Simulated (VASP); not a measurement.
# BW (F-43m) in VASP: further runs, part 2 of 2

VASP 6.6.1. Earlier steps stand in the parts before.

## 3. Single point, r2SCAN

This run uses another cell than the first one, of 10.98 Å³/atom, 0.784 times its volume.

POSCAR reads:

```
BW
1.0
    0.0000000000      2.2224543064      2.2224543064
    2.2224543064      0.0000000000      2.2224543064
    2.2224543064      2.2224543064      0.0000000000
B W
1 1
Direct
    0.0000000000      0.0000000000      0.0000000000
    0.7500000000      0.7500000000      0.7500000000
```

INCAR.step1 reads:

```
SYSTEM = BW
PREC = Accurate
ENCUT = 520
ISMEAR = 0
SIGMA = 0.1
LREAL = .FALSE.
LASPH = .TRUE.
NELM = 60
NBANDS = 16
GGA = PE
ALGO = Normal
EDIFF = 1E-4
LWAVE = .TRUE.
LCHARG = .FALSE.
```

INCAR.step2 reads:

```
SYSTEM = BW
PREC = Accurate
ENCUT = 520
EDIFF = 1E-6
ISMEAR = 0
SIGMA = 0.1
LREAL = .FALSE.
LASPH = .TRUE.
NELM = 60
ALGO = Normal
ISIF = 2
LWAVE = .FALSE.
LCHARG = .TRUE.
METAGGA = R2SCAN
LMIXTAU = .TRUE.
LELF = .TRUE.
LVHAR = .TRUE.
NBANDS = 16
ISTART = 1
```

KPOINTS reads:

```
regular mesh
0
G
  8 8 8
  0 0 0
```

Potentials or basis: VASP PAW PBE potentials, release 64 (B, W_sv).

Started as:

```bash
$ cat potpaw_PBE.64/B/POTCAR potpaw_PBE.64/W_sv/POTCAR > POTCAR
$ cp INCAR.step1 INCAR
$ mpirun -np 1 vasp_std > vasp.out
$ cp INCAR.step2 INCAR
$ mpirun -np 1 vasp_std > vasp.out
```

OUTCAR:

```text
SYSTEM = BW
   PREC = Accurate
   ENCUT = 520
   EDIFF = 1E-6
   ISMEAR = 0
   LREAL = .FALSE.
   LASPH = .TRUE.
   NELM = 60
   ISIF = 2
   METAGGA = R2SCAN
   ISTART = 1

 ion  position               nearest neighbor table
   1  0.000  0.000  0.000-   2 1.92   2 1.92   2 1.92   2 1.92
   2  0.750  0.750  0.750-   1 1.92   1 1.92   1 1.92   1 1.92

  LATTYP: Found a face centered cubic cell.
 ALAT       =     4.4449086128

  Lattice vectors:

 A1 = (   0.0000000000,   2.2224543064,   2.2224543064)
 A2 = (   2.2224543064,   0.0000000000,   2.2224543064)
 A3 = (   2.2224543064,   2.2224543064,   0.0000000000)

Analysis of symmetry for initial positions (statically):
=====================================================================
 Subroutine PRICEL returns:
 Original cell was already a primitive cell.

 Routine SETGRP: Setting up the symmetry group for a
 face centered cubic supercell.

 Subroutine GETGRP returns: Found 24 space group operations
 (whereof 24 operations were pure point group operations)
 out of a pool of 48 trial point group operations.

The static configuration has the point symmetry T_d .

Analysis of symmetry for dynamics (positions and initial velocities):
=====================================================================
 Subroutine PRICEL returns:
 Original cell was already a primitive cell.

 Routine SETGRP: Setting up the symmetry group for a
 face centered cubic supercell.

 Subroutine GETGRP returns: Found 24 space group operations
 (whereof 24 operations were pure point group operations)
 out of a pool of 48 trial point group operations.

The dynamic configuration has the point symmetry T_d .

 Subroutine INISYM returns: Found 24 space group operations
 (whereof 24 operations are pure point group operations),
 and found     1 'primitive' translations

----------------------------------------------------------------------------------------

                                     Primitive cell

  volume of cell :      21.9548

  direct lattice vectors                    reciprocal lattice vectors
     0.000000000  2.222454306  2.222454306    -0.224976504  0.224976504  0.224976504
     2.222454306  0.000000000  2.222454306     0.224976504 -0.224976504  0.224976504
     2.222454306  2.222454306  0.000000000     0.224976504  0.224976504 -0.224976504

  length of vectors
     3.143025022  3.143025022  3.143025022     0.389670735  0.389670735  0.389670735

  position of ions in fractional coordinates (direct lattice)
     0.000000000  0.000000000  0.000000000
     0.750000000  0.750000000  0.750000000

  ion indices of the primitive-cell ions
   primitive index   ion index
                 1           1
                 2           2

----------------------------------------------------------------------------------------

 KPOINTS: regular mesh

Automatic generation of k-mesh.
 Grid dimensions read from file:
 generate k-points for:    8    8    8

 Generating k-lattice:

  Cartesian coordinates                     Fractional coordinates (reciprocal lattice)
    -0.028122063  0.028122063  0.028122063     0.125000000  0.000000000  0.000000000
     0.028122063 -0.028122063  0.028122063     0.000000000  0.125000000  0.000000000
     0.028122063  0.028122063 -0.028122063     0.000000000  0.000000000  0.125000000

  Length of vectors
     0.048708842  0.048708842  0.048708842

  Shift w.r.t. Gamma in fractional coordinates (k-lattice)
     0.000000000  0.000000000  0.000000000

 Subroutine IBZKPT returns following result:
 ===========================================

 Found     29 irreducible k-points:

 Following reciprocal coordinates:
            Coordinates               Weight
  0.000000  0.000000  0.000000      1.000000
  0.125000  0.000000  0.000000      8.000000
  0.250000  0.000000  0.000000      8.000000
  0.375000  0.000000  0.000000      8.000000
  0.500000  0.000000  0.000000      4.000000
  0.125000  0.125000  0.000000      6.000000
[... 16 lines left out ...]
  0.500000  0.250000  0.125000     48.000000
 -0.375000  0.250000  0.125000     24.000000
 [... further k-points ...]
   k-points           NKPTS =     29   k-points in BZ     NKDIM =     29   number of bands    NBANDS=     16
   number of dos      NEDOS =    301   number of ions     NIONS =      2
   total plane-waves  NPLWV =  13824
   dimension x,y,z NGX =    24 NGY =   24 NGZ =   24
   dimension x,y,z NGXF=    48 NGYF=   48 NGZF=   48
   ions per type =               1   1
   NGX,Y,Z   is equivalent  to a cutoff of  12.69, 12.69, 12.69 a.u.
   NGXF,Y,Z  is equivalent  to a cutoff of  25.39, 25.39, 25.39 a.u.
 SYSTEM =  BW
   PREC   = accura    normal or accurate (medium, high low for compatibility)
   ISTART =      1    job   : 0-new  1-cont  2-samecut
   ICHARG =      0    charge: 1-file 2-atom 10-const
   ISPIN  =      1    spin polarized calculation?
   LNONCOLLINEAR =      F non collinear calculations
   LSORBIT =      F    spin-orbit coupling
   LASPH  =      T    aspherical Exc in radial PAW
   ENCUT  =  520.0 eV  38.22 Ry    6.18 a.u.   5.84  5.84  5.84*2*pi/ulx,y,z
   NELM   =     60;   NELMIN=  2; NELMDL=  0     # of ELM steps
   EDIFF  = 0.1E-05   stopping-criterion for ELM
   LREAL  =      F    real-space projection
   EDIFFG = 0.1E-04   stopping-criterion for IOM
   NSW    =      0    number of steps for IOM
   IBRION =     -1    ionic relax: 0-MD 1-quasi-New 2-CG
   NFREE  =      0    steps in history (QN), initial steepest desc. (CG)
   ISIF   =      2    stress and relaxation
   ISYM   =      2    0-nonsym 1-usesym 2-fastsym
   POTIM  = 0.5000    time-step for ionic-motion
   TEBEG  =    0.0;   TEEND  =   0.0 temperature during run
   PSTRESS=    0.0 pullay stress
   NELECT =      17.0000    total number of electrons
   NUPDOWN=      -1.0000    fix difference up-down
   EMIN   =  10.00;   EMAX   =-10.00  energy-range for DOS
   EFERMI =   0.00;   METHOD = LEGACY
   ISMEAR =     0;   SIGMA  =   0.10  broadening in eV -4-tet -1-fermi 0-gaus
   EFERMI_NEDOS =   21; number of points for ismear=-14 and -15
   IALGO  =     38    algorithm
   IMIX   =      4    mixing-type and parameters
     AMIX     =   0.40;   BMIX     =  1.00
     AMIX_MAG =   1.60;   BMIX_MAG =  1.00
  volume/ion in A,a.u.               =      10.98        74.08
  Fermi-wavevector in a.u.,A,eV,Ry     =   1.503309  2.840842 30.748328  2.259938
  Thomas-Fermi vector in A             =   2.614436
   LORBIT       =      0    0 simple, 1 ext, 2 COOP (PROOUT), +10 PAW based schemes
   METAGGA = R2SCAN    functional components
   LHFCALC =     F    Hartree Fock is set to
   AEXX    =    0.0000 exact exchange contribution
   IVDW    =     0    specifies the selected vdW correction
   LEPSILON=     F    determine dielectric tensor
   LRPA    =     F    only Hartree local field effects (RPA)
 non-spin polarized calculation
 Gauss-broadening in eV      SIGMA  =   0.10
  energy-cutoff  :      520.00
  volume of cell :       21.95
 maximum number of plane-waves:       609
   NGX = 11   NGY = 11   NGZ = 11

 number of electron      17.0000002 magnetization

 Free energy of the ion-electron system (eV)
  ---------------------------------------------------
  ext. energy  EPLUGINS =         0.00000000
  ---------------------------------------------------
  free energy    TOTEN  =       -55.61099448 eV

  energy without entropy =      -55.60425193  energy(sigma->0) =      -55.60762320

 E-fermi :   9.8334     XC(G=0): -14.1266

 val. band max:        9.8304227511   @ k =   0.1250   0.1250   0.0000
 cond. band min:       9.8362628199   @ k =  -0.1250   0.1250   0.0000
 fundamental gap:      0.0058400687
 Fermi energy:         9.8333694440

 k-point     1 :       0.0000    0.0000    0.0000
  band No.  band energies     occupation
      1     -65.8136      2.00000
      2     -29.3608      2.00000
      3     -29.3608      2.00000
      4     -29.3608      2.00000
      5      -2.2533      2.00000
      6       4.8355      2.00000
[... 8 lines left out ...]
     15      28.9687      0.00000
     16      28.9687      0.00000
[... 419 lines left out ...]
 k-point    24 :      -0.3750    0.2500    0.1250
  band No.  band energies     occupation
      1     -65.7713      2.00000
      2     -29.8718      2.00000
      3     -29.6037      2.00000
      4     -29.5049      2.00000
      5       1.7386      2.00000
      6       4.8064      2.00000
[... 8 lines left out ...]
     15      27.5218      0.00000
     16      28.9497      0.00000

 [... further k-points ...]

------------------------ aborting loop because EDIFF is reached ----------------------------------------

  FORCE on cell =-STRESS in cart. coord.  units (eV):
  Direction    XX          YY          ZZ          XY          YZ          ZX
  --------------------------------------------------------------------------------------
  -------------------------------------------------------------------------------------
  Total       10.9663888     10.9663888     10.9663888      0.0000000      0.0000000      0.0000000
  in kB      800.2868932    800.2868932    800.2868932      0.0000000      0.0000000      0.0000000
  external PRESSURE =     800.2868932 kB  Pullay stress =       0.0000000 kB

 VOLUME and BASIS-vectors are now :
 -----------------------------------------------------------------------------
  energy-cutoff  :      520.00
  volume of cell :       21.95
      direct lattice vectors                 reciprocal lattice vectors
     0.000000000  2.222454306  2.222454306    -0.224976504  0.224976504  0.224976504
     2.222454306  0.000000000  2.222454306     0.224976504 -0.224976504  0.224976504
     2.222454306  2.222454306  0.000000000     0.224976504  0.224976504 -0.224976504

 POSITION                                       TOTAL-FORCE (eV/Angst)
 -----------------------------------------------------------------------------------
      0.00000      0.00000      0.00000         0.000000      0.000000      0.000000
      3.33368      3.33368      3.33368        -0.000000     -0.000000     -0.000000
 -----------------------------------------------------------------------------------
    total drift:                               -0.000001     -0.000001     -0.000001

  FREE ENERGIE OF THE ION-ELECTRON SYSTEM (eV)
  ---------------------------------------------------
  free  energy   TOTEN  =       -55.6109944804 eV

  energy  without entropy=      -55.6042519260  energy(sigma->0) =      -55.60762320
```

Run time: 20 s. Hardware: 1 thread of Intel Xeon Platinum 8488C (Sapphire Rapids), shared host; peak memory 0.15 GiB.

What came out:

- Free energy: -55.6110 eV
- Pressure: 80.0 GPa
- Band gap on the k mesh: none (metal or under the smearing width)

Caveat: the pressure on the cell as given is tens of GPa; the PAW data sets were made with another functional, which shifts forces and pressure a little. The run has no spin-orbit coupling, so splittings on W are missing.
